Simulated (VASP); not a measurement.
Energy against volume of IrO2 (rutile). Computed with optB88-vdW, VASP's PBE PAW potentials (set 64) (plane waves; VASP). Settings: 520 eV cut-off, 7×7×10 Γ-centred mesh, first-order Methfessel-Paxton smearing of 0.10 eV, potentials Ir O.

Shape and ions are relaxed at each volume.

```csv
V (Å³/atom),E (eV/atom)
10.617,-5.13738
10.945,-5.14733
11.274,-5.14070
11.602,-5.12010
```

### Question
Fit these four points and predict the energy of the run at 10.289 Å³/atom.

### Answer
A cubic in V^(−2/3), the third-order Birch-Murnaghan form, passes through the four points with V0 = 10.97 Å³/atom and B0 = 266 GPa, and gives -5.1078 eV/atom there. The run gave -5.1078 eV/atom, +0.0 meV/atom from the fit; all five points give B0 = 266 GPa.

The compound is IrO2 in the rutile structure. It was relaxed first.
